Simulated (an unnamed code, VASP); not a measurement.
RuBr2: VASP beside the unnamed code

```
Br Ru
1.0
     0.00000    3.25405    3.25405
     3.25405    0.00000    3.25405
     3.25405    3.25405    0.00000
Br Ru
2 1
Direct
  0.25000 0.25000 0.25000
  0.75000 0.75000 0.75000
  0.00000 0.00000 0.00000
```

The cell was built by a generator and needn't be a form met in nature.

Alike in both runs: task single point; functional r2SCAN; k mesh 5 × 5 × 5; occupations gaussian, width 0.05 eV; no spin polarisation.

```csv
,VASP,unnamed code
version,VASP 6.6.1,unnamed code
potentials or method,"VASP PAW PBE potentials, release 64 (Br, Ru_pv)",PAW plane waves
plane-wave cutoff (eV),520,500
valence electrons in the cell,28,30
```

|  | VASP | unnamed code | unnamed code less VASP |
| --- | --- | --- | --- |
| gap on the k mesh at the Fermi level (eV) | none | none | - |
| pressure (GPa) | -4.4 | -4.5 | -0.06 |

A gap of «none» marks a metal or a gap that the smearing closes. The two sets of potentials don't hold the same shells in valence.

Caveats: the PAW data sets were made with another functional, which shifts forces and pressure a little (VASP).

Time and hardware:

- unnamed code: 2.7 s of wall time on 1 thread of an Arm Neoverse V2, started by `dft run input.yaml --threads 1 --pin off --max-ram 2560MiB --backend cpu --events-out ev --progress --plain --runs-dir out`.

Each time is that of a single run on a host shared with other jobs, which can slow it. A run may also have computed things that aren't shown. The unnamed code was a development build.
